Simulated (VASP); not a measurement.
A convergence study with VASP on Co (hcp): one setting is varied, all else stays as given below, so the limit is that of these other settings. Each run relaxes cell and ions from the cell shown. The basis is that of the starting cell, so low cut-offs carry a Pulay error. The run at 200 eV ended in a non-magnetic state, unlike the ferromagnetic rows after it.

```
Co
1.0
    1.25500    -2.17372     0.00000
    1.25500     2.17372     0.00000
    0.00000     0.00000     4.07000
Co
2
Direct
  0.33333   0.66667   0.25000
  0.66667   0.33333   0.75000
```
Starting moments (μB, in the order of the record's atoms Co Co): 1.8 1.8.

These are LDA (Ceperley-Alder, Perdew-Zunger), VASP's LDA PAW potentials (set 64) (plane waves; VASP 6.6.1) values and carry that method's errors. The tightest run used: 700 eV cut-off, 14×14×7 Γ-centred mesh, first-order Methfessel-Paxton smearing of 0.10 eV, potentials Co.

| setting | relaxed volume (Å³/atom) | E (eV/atom) | moment (μB per two-atom cell) | plane waves |
|---|---|---|---|---|
| ENCUT = 200 | 8.802 | -8.4903 | 0.000 | 151 |
| ENCUT = 250 | 9.830 | -8.1641 | 2.951 | 214 |
| ENCUT = 300 | 9.958 | -8.1396 | 2.965 | 276 |
| ENCUT = 350 | 9.941 | -8.1380 | 2.962 | 340 |

Task: These are the cheaper rows. Estimate the results at ENCUT = 700, and how far the last row shown lies from them.

Result: 
| quantity | tightest run | last row shown is off by |
|---|---|---|
| relaxed volume (Å³/atom) | 9.963 | -0.022 |
| E (eV/atom) | -8.1270 | -0.0110 |
| moment (μB per two-atom cell) | 2.964 | -0.002 |

The compound is Co in the hcp structure.
